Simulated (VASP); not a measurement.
Computed with PBE GGA, VASP's PBE PAW potentials (set 64) (plane waves; VASP).

VASP ran on this input.

### KPOINTS
```
k-points along high-symmetry lines
15
Line-mode
Reciprocal
  0.000000   0.000000   0.000000 ! GAMMA
  0.000000   0.500000   0.000000 ! X

  0.000000   0.500000   0.000000 ! X
  0.500000   0.500000   0.000000 ! M

  0.500000   0.500000   0.000000 ! M
  0.000000   0.000000   0.000000 ! GAMMA

  0.000000   0.000000   0.000000 ! GAMMA
  0.500000   0.500000   0.500000 ! R

  0.500000   0.500000   0.500000 ! R
  0.000000   0.500000   0.000000 ! X

  0.500000   0.500000   0.500000 ! R
  0.500000   0.500000   0.000000 ! M
```

POSCAR:
```
LaAs
1
    3.7436148606     0.0000000000     0.0000000000
    0.0000000000     3.7436148606     0.0000000000
    0.0000000000     0.0000000000     3.7436148606
La As
1 1
Direct
  0.0000000000   0.0000000000   0.0000000000
  0.5000000000   0.5000000000   0.5000000000
```

**INCAR**
```
! general
SYSTEM  = LaAs
PREC    = Accurate
ENCUT   = 400
LREAL   = .FALSE.
LASPH   = .TRUE.
ICHARG  = 11

! electronic loop
EDIFF   = 1E-7
NELM    = 100
ALGO    = Normal
LMAXMIX = 6

! smearing
ISMEAR  = 0
SIGMA   = 0.05

! functional
GGA     = PE

! output
LWAVE   = .FALSE.
LCHARG  = .FALSE.
LORBIT  = 11
```

POTCAR, in this order: La As (PBE.64 set). Program: vasp_std. Read from the step before: CHGCAR.

Output

### OSZICAR
```
       N       E                     dE             d eps       ncg     rms          rms(c)
DAV:   1     0.126782091088E+03    0.12678E+03   -0.49424E+03  2168   0.141E+03
DAV:   2    -0.233489808782E+01   -0.12912E+03   -0.12626E+03  3032   0.237E+02
DAV:   3    -0.115483149434E+02   -0.92134E+01   -0.89763E+01  3216   0.977E+01
DAV:   4    -0.121558790345E+02   -0.60756E+00   -0.54211E+00  4012   0.170E+01
DAV:   5    -0.122064178705E+02   -0.50539E-01   -0.47680E-01  3404   0.427E+00
DAV:   6    -0.122093736883E+02   -0.29558E-02   -0.29398E-02  3828   0.977E-01
DAV:   7    -0.122095080922E+02   -0.13440E-03   -0.13438E-03  3300   0.235E-01
DAV:   8    -0.122095184870E+02   -0.10395E-04   -0.10393E-04  3908   0.702E-02
DAV:   9    -0.122095190174E+02   -0.53032E-06   -0.52944E-06  3280   0.145E-02
DAV:  10    -0.122095190590E+02   -0.41666E-07   -0.42435E-07  3008   0.450E-03
   1 F= -.12209519E+02 E0= -.12207866E+02  d E =-.330607E-02
```

File OUTCAR:
```
 val. band max:        7.7249534924   @ k =   0.3929   0.3929   0.0000

 cond. band min:       7.7458506505   @ k =   0.0000   0.1071   0.0000



 k-point     1 :       0.0000    0.0000    0.0000
  band No.  band energies     occupation
      1     -25.1045      2.00000
      2      -8.5084      2.00000
      3      -8.5084      2.00000
      4      -8.5084      2.00000
      5      -2.9775      2.00000
      6       6.9318      2.00000
      7       6.9318      2.00000
      8       7.8619      0.00063
      9       7.8619      0.00063
     10       7.8619      0.00063
     11       9.7510      0.00000
     12       9.7510      0.00000

 k-point     2 :       0.0000    0.0357    0.0000
  band No.  band energies     occupation
      1     -25.1036      2.00000
      2      -8.5223      2.00000
      3      -8.5072      2.00000
      4      -8.5072      2.00000
      5      -2.9612      2.00000
      6       6.8960      2.00000
      7       6.9399      2.00000
      8       7.8486      0.00235
      9       7.8486      0.00235
     10       7.8583      0.00091
     11       9.7497      0.00000
     12       9.7509      0.00000

 k-point     3 :       0.0000    0.0714    0.0000
  band No.  band energies     occupation
      1     -25.1010      2.00000
      2      -8.5629      2.00000
      3      -8.5036      2.00000
      4      -8.5036      2.00000
      5      -2.9132      2.00000
      6       6.7723      2.00000
      7       6.9639      2.00000
      8       7.8094      0.05329
      9       7.8094      0.05329
     10       7.8771      0.00012
     11       9.7400      0.00000
     12       9.7505      0.00000

 k-point     4 :       0.0000    0.1071    0.0000
  band No.  band energies     occupation
      1     -25.0968      2.00000
      2      -8.6270      2.00000
      3      -8.4980      2.00000
      4      -8.4980      2.00000
      5      -2.8360      2.00000
      6       6.5452      2.00000
      7       7.0035      2.00000
...
```

The density is held fixed in this step, so its total energy and stress have no physical meaning. The result is a metal: bands 8 and 9 are empty at Γ and filled further along the path. The "val. band max" and "cond. band min" are only the sampled levels nearest the Fermi level, and their difference is no band gap.

The structure was generated: LaAs was put into the CsCl type type (Pm-3m), which need not be its known phase. It was relaxed first, which changed the volume by -31 %.
